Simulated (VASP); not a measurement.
# KAg3 (Pm-3m) in VASP: further runs

KAg3 is run at these levels: PBEsol; tasks: single point.

Program: VASP 6.6.1. These are calculated values, not measurements. Logs are shortened: lines on timing, memory, paths and dates and some standing lists are left out, and cuts for length are marked.

### 1 The cell of the first run

Symmetry: Pm-3m, No. 221, cubic system. Conventional cell: a = 4.356 Å, b = 4.356 Å, c = 4.356 Å, α = 90.00°, β = 90.00°, γ = 90.00°. K (site symmetry m-3m) has 12 Ag at 3.08 Å within 4.1 Å. Ag (site symmetry 4/mmm) has 4 K at 3.08 Å and 8 Ag at 3.08 Å within 4.1 Å.

### 2 Single point, PBEsol

INCAR

```
SYSTEM = KAg3
PREC = Accurate ; ENCUT = 500
EDIFF = 1E-6 ; ISMEAR = 0
SIGMA = 0.1 ; LREAL = .False.
LASPH = .True. ; NELM = 120
ALGO = Normal ; ISIF = 2
LWAVE = .False. ; LCHARG = .False.
GGA = PS ; NBANDS = 29
GGA_COMPAT = .False.
```

KPOINTS

```
regular mesh
0
Gamma
  5 5 5
  0 0 0
```

POSCAR

```
KAg3
1.0
    4.3562021512      0.0000000000      0.0000000000
    0.0000000000      4.3562021512      0.0000000000
    0.0000000000      0.0000000000      4.3562021512
K Ag
1 3
Direct
    0.0000000000      0.0000000000      0.0000000000
    0.0000000000      0.5000000000      0.5000000000
    0.5000000000      0.0000000000      0.5000000000
    0.5000000000      0.5000000000      0.0000000000
```

Potentials or basis: VASP PAW PBE potentials, release 64 (K_sv, Ag).

Command:

```sh
> cat potpaw_PBE.64/K_sv/POTCAR potpaw_PBE.64/Ag/POTCAR > POTCAR
> mpirun -np 1 vasp_std > vasp.out
```

OUTCAR:

```text
SYSTEM = KAg3
   PREC = Accurate
   ENCUT = 500
   EDIFF = 1E-6
   ISMEAR = 0
   LREAL = .False.
   LASPH = .True.
   NELM = 120
   ISIF = 2
   GGA = PS

 ion  position               nearest neighbor table
   1  0.000  0.000  0.000-   2 3.08   3 3.08   4 3.08   2 3.08   3 3.08   2 3.08   4 3.08   2 3.08
                             3 3.08   4 3.08   3 3.08   4 3.08
   2  0.000  0.500  0.500-   1 3.08   3 3.08   4 3.08   1 3.08   4 3.08   1 3.08   3 3.08   1 3.08
                             3 3.08   4 3.08   4 3.08   3 3.08
   3  0.500  0.000  0.500-   1 3.08   2 3.08   4 3.08   1 3.08   4 3.08   2 3.08   4 3.08   4 3.08
                             1 3.08   2 3.08   1 3.08   2 3.08
   4  0.500  0.500  0.000-   1 3.08   2 3.08   3 3.08   2 3.08   3 3.08   1 3.08   3 3.08   3 3.08
                             1 3.08   2 3.08   2 3.08   1 3.08

  LATTYP: Found a simple cubic cell.
 ALAT       =     4.3562021512

  Lattice vectors:

 A1 = (   4.3562021512,   0.0000000000,   0.0000000000)
 A2 = (   0.0000000000,   4.3562021512,   0.0000000000)
 A3 = (   0.0000000000,   0.0000000000,   4.3562021512)

Analysis of symmetry for initial positions (statically):
=====================================================================
 Subroutine PRICEL returns:
 Original cell was already a primitive cell.

 Routine SETGRP: Setting up the symmetry group for a
 simple cubic supercell.

 Subroutine GETGRP returns: Found 48 space group operations
 (whereof 48 operations were pure point group operations)
 out of a pool of 48 trial point group operations.

The static configuration has the point symmetry O_h .

Analysis of symmetry for dynamics (positions and initial velocities):
=====================================================================
 Subroutine PRICEL returns:
 Original cell was already a primitive cell.

 Routine SETGRP: Setting up the symmetry group for a
 simple cubic supercell.

 Subroutine GETGRP returns: Found 48 space group operations
 (whereof 48 operations were pure point group operations)
 out of a pool of 48 trial point group operations.

The dynamic configuration has the point symmetry O_h .

 Subroutine INISYM returns: Found 48 space group operations
 (whereof 48 operations are pure point group operations),
 and found     1 'primitive' translations

----------------------------------------------------------------------------------------

                                     Primitive cell

  volume of cell :      82.6655

  direct lattice vectors                    reciprocal lattice vectors
     4.356202151  0.000000000  0.000000000     0.229557758  0.000000000  0.000000000
     0.000000000  4.356202151  0.000000000     0.000000000  0.229557758  0.000000000
     0.000000000  0.000000000  4.356202151     0.000000000  0.000000000  0.229557758

  length of vectors
     4.356202151  4.356202151  4.356202151     0.229557758  0.229557758  0.229557758

  position of ions in fractional coordinates (direct lattice)
     0.000000000  0.000000000  0.000000000
     0.000000000  0.500000000  0.500000000
     0.500000000  0.000000000  0.500000000
     0.500000000  0.500000000  0.000000000

  ion indices of the primitive-cell ions
   primitive index   ion index
                 1           1
                 2           2
                 3           3
                 4           4

----------------------------------------------------------------------------------------

 KPOINTS: regular mesh

Automatic generation of k-mesh.
 Grid dimensions read from file:
 generate k-points for:    5    5    5

 Generating k-lattice:

  Cartesian coordinates                     Fractional coordinates (reciprocal lattice)
     0.045911552  0.000000000  0.000000000     0.200000000  0.000000000  0.000000000
     0.000000000  0.045911552  0.000000000     0.000000000  0.200000000  0.000000000
     0.000000000  0.000000000  0.045911552     0.000000000  0.000000000  0.200000000

  Length of vectors
     0.045911552  0.045911552  0.045911552

  Shift w.r.t. Gamma in fractional coordinates (k-lattice)
     0.000000000  0.000000000  0.000000000

 Subroutine IBZKPT returns following result:
 ===========================================

 Found     10 irreducible k-points:

 Following reciprocal coordinates:
            Coordinates               Weight
  0.000000  0.000000  0.000000      1.000000
  0.200000  0.000000  0.000000      6.000000
  0.400000  0.000000  0.000000      6.000000
  0.200000  0.200000  0.000000     12.000000
  0.400000  0.200000  0.000000     24.000000
  0.400000  0.400000  0.000000     12.000000
  0.200000  0.200000  0.200000      8.000000
  0.400000  0.200000  0.200000     24.000000
  0.400000  0.400000  0.200000     24.000000
  0.400000  0.400000  0.400000      8.000000
   k-points           NKPTS =     10   k-points in BZ     NKDIM =     10   number of bands    NBANDS=     29
   number of dos      NEDOS =    301   number of ions     NIONS =      4
   total plane-waves  NPLWV =  32768
   dimension x,y,z NGX =    32 NGY =   32 NGZ =   32
   dimension x,y,z NGXF=    64 NGYF=   64 NGZF=   64
   ions per type =               1   3
   NGX,Y,Z   is equivalent  to a cutoff of  12.21, 12.21, 12.21 a.u.
   NGXF,Y,Z  is equivalent  to a cutoff of  24.42, 24.42, 24.42 a.u.
 SYSTEM =  KAg3
   PREC   = accura    normal or accurate (medium, high low for compatibility)
   ISTART =      0    job   : 0-new  1-cont  2-samecut
   ICHARG =      2    charge: 1-file 2-atom 10-const
   ISPIN  =      1    spin polarized calculation?
   LNONCOLLINEAR =      F non collinear calculations
   LSORBIT =      F    spin-orbit coupling
   LASPH  =      T    aspherical Exc in radial PAW
   ENCUT  =  500.0 eV  36.75 Ry    6.06 a.u.   7.94  7.94  7.94*2*pi/ulx,y,z
   NELM   =    120;   NELMIN=  2; NELMDL= -5     # of ELM steps
   EDIFF  = 0.1E-05   stopping-criterion for ELM
   LREAL  =      F    real-space projection
   EDIFFG = 0.1E-04   stopping-criterion for IOM
   NSW    =      0    number of steps for IOM
   IBRION =     -1    ionic relax: 0-MD 1-quasi-New 2-CG
   NFREE  =      0    steps in history (QN), initial steepest desc. (CG)
   ISIF   =      2    stress and relaxation
   ISYM   =      2    0-nonsym 1-usesym 2-fastsym
   POTIM  = 0.5000    time-step for ionic-motion
   TEBEG  =    0.0;   TEEND  =   0.0 temperature during run
   PSTRESS=    0.0 pullay stress
   NELECT =      42.0000    total number of electrons
   NUPDOWN=      -1.0000    fix difference up-down
   EMIN   =  10.00;   EMAX   =-10.00  energy-range for DOS
   EFERMI =   0.00;   METHOD = LEGACY
   ISMEAR =     0;   SIGMA  =   0.10  broadening in eV -4-tet -1-fermi 0-gaus
   EFERMI_NEDOS =   21; number of points for ismear=-14 and -15
   IALGO  =     38    algorithm
   IMIX   =      4    mixing-type and parameters
     AMIX     =   0.40;   BMIX     =  1.00
     AMIX_MAG =   1.60;   BMIX_MAG =  1.00
  volume/ion in A,a.u.               =      20.67       139.46
  Fermi-wavevector in a.u.,A,eV,Ry     =   1.306321  2.468589 23.217995  1.706475
  Thomas-Fermi vector in A             =   2.437131
   LORBIT       =      0    0 simple, 1 ext, 2 COOP (PROOUT), +10 PAW based schemes
   GGA     = PS    functional components
   LHFCALC =     F    Hartree Fock is set to
   AEXX    =    0.0000 exact exchange contribution
   IVDW    =     0    specifies the selected vdW correction
   LEPSILON=     F    determine dielectric tensor
   LRPA    =     F    only Hartree local field effects (RPA)
 non-spin polarized calculation
 Gauss-broadening in eV      SIGMA  =   0.10
  energy-cutoff  :      500.00
  volume of cell :       82.67
 maximum number of plane-waves:      2121
 NGX is ok and might be reduce to    32
   NGX = 15   NGY = 15   NGZ = 15

 number of electron      42.0000003 magnetization

 Free energy of the ion-electron system (eV)
  ---------------------------------------------------
  ext. energy  EPLUGINS =         0.00000000
  ---------------------------------------------------
  free energy    TOTEN  =        -9.66402600 eV

  energy without entropy =       -9.65820850  energy(sigma->0) =       -9.66111725

 E-fermi :   5.5404     XC(G=0): -10.9691

 val. band max:        5.4422948152   @ k =   0.4000   0.4000   0.2000
 cond. band min:       5.6095358392   @ k =   0.2000   0.0000   0.0000
 fundamental gap:      0.1672410241
 Fermi energy:         5.5403890249

 k-point     1 :       0.0000    0.0000    0.0000
  band No.  band energies     occupation
      1     -24.4634      2.00000
      2      -8.1529      2.00000
      3      -8.1529      2.00000
      4      -8.1529      2.00000
      5      -0.7443      2.00000
      6       0.0199      2.00000
[... 21 lines left out ...]
     28      13.3637      0.00000
     29      14.2270      0.00000

 k-point     2 :       0.2000    0.0000    0.0000
  band No.  band energies     occupation
      1     -24.4607      2.00000
      2      -8.2263      2.00000
      3      -8.1594      2.00000
      4      -8.1594      2.00000
      5      -0.4305      2.00000
      6       0.0794      2.00000
[... 21 lines left out ...]
     28      12.4709      0.00000
     29      13.2934      0.00000

 k-point     3 :       0.4000    0.0000    0.0000
  band No.  band energies     occupation
      1     -24.4564      2.00000
      2      -8.3402      2.00000
      3      -8.1698      2.00000
      4      -8.1698      2.00000
      5       0.0993      2.00000
      6       0.1963      2.00000
[... 21 lines left out ...]
     28      12.1512      0.00000
     29      13.1848      0.00000

 k-point     4 :       0.2000    0.2000    0.0000
  band No.  band energies     occupation
      1     -24.4583      2.00000
      2      -8.2395      2.00000
      3      -8.2083      2.00000
      4      -8.1652      2.00000
      5      -0.1931      2.00000
      6       0.1765      2.00000
[... 149 lines left out ...]
     28      12.9363      0.00000
     29      13.7926      0.00000

 k-point     9 :       0.4000    0.4000    0.2000
  band No.  band energies     occupation
      1     -24.4501      2.00000
      2      -8.2910      2.00000
      3      -8.2778      2.00000
      4      -8.2093      2.00000
      5       0.1719      2.00000
      6       0.3852      2.00000
[... 21 lines left out ...]
     28      13.3369      0.00000
     29      14.8686      0.00000

 k-point    10 :       0.4000    0.4000    0.4000
  band No.  band energies     occupation
      1     -24.4481      2.00000
      2      -8.2680      2.00000
      3      -8.2517      2.00000
      4      -8.2517      2.00000
      5       0.0206      2.00000
      6       0.1389      2.00000
[... 21 lines left out ...]
     28      13.8586      0.00000
     29      14.2657      0.00000

------------------------ aborting loop because EDIFF is reached ----------------------------------------

  FORCE on cell =-STRESS in cart. coord.  units (eV):
  Direction    XX          YY          ZZ          XY          YZ          ZX
  --------------------------------------------------------------------------------------
  -------------------------------------------------------------------------------------
  Total        0.5512615      0.5512615      0.5512615      0.0000000      0.0000000     -0.0000000
  in kB       10.6842538     10.6842538     10.6842538      0.0000000      0.0000000     -0.0000000
  external PRESSURE =      10.6842538 kB  Pullay stress =       0.0000000 kB

 VOLUME and BASIS-vectors are now :
 -----------------------------------------------------------------------------
  energy-cutoff  :      500.00
  volume of cell :       82.67
      direct lattice vectors                 reciprocal lattice vectors
     4.356202151  0.000000000  0.000000000     0.229557758  0.000000000  0.000000000
     0.000000000  4.356202151  0.000000000     0.000000000  0.229557758  0.000000000
     0.000000000  0.000000000  4.356202151     0.000000000  0.000000000  0.229557758

 POSITION                                       TOTAL-FORCE (eV/Angst)
 -----------------------------------------------------------------------------------
      0.00000      0.00000      0.00000         0.000000      0.000000      0.000000
      0.00000      2.17810      2.17810         0.000000      0.000000      0.000000
      2.17810      0.00000      2.17810         0.000000      0.000000      0.000000
      2.17810      2.17810      0.00000         0.000000      0.000000      0.000000
 -----------------------------------------------------------------------------------
    total drift:                                0.000000     -0.000000     -0.000000

  FREE ENERGIE OF THE ION-ELECTRON SYSTEM (eV)
  ---------------------------------------------------
  free  energy   TOTEN  =        -9.6640260011 eV

  energy  without entropy=       -9.6582084974  energy(sigma->0) =       -9.66111725
```

Run time: 23 s. Hardware: 1 thread of AMD EPYC 7R43 (Zen 3), shared host; peak memory 0.15 GiB.

Results:

| Property | Result |
| --- | --- |
| Free energy | -9.6640 eV |
| Pressure | 1.1 GPa |
| Band gap on the k mesh | zero (bands 21 and 22 overlap by 2.66 eV) |

Caveat: the PAW data sets were made with another functional, which shifts forces and pressure a little.

[end of part 1 of 2]
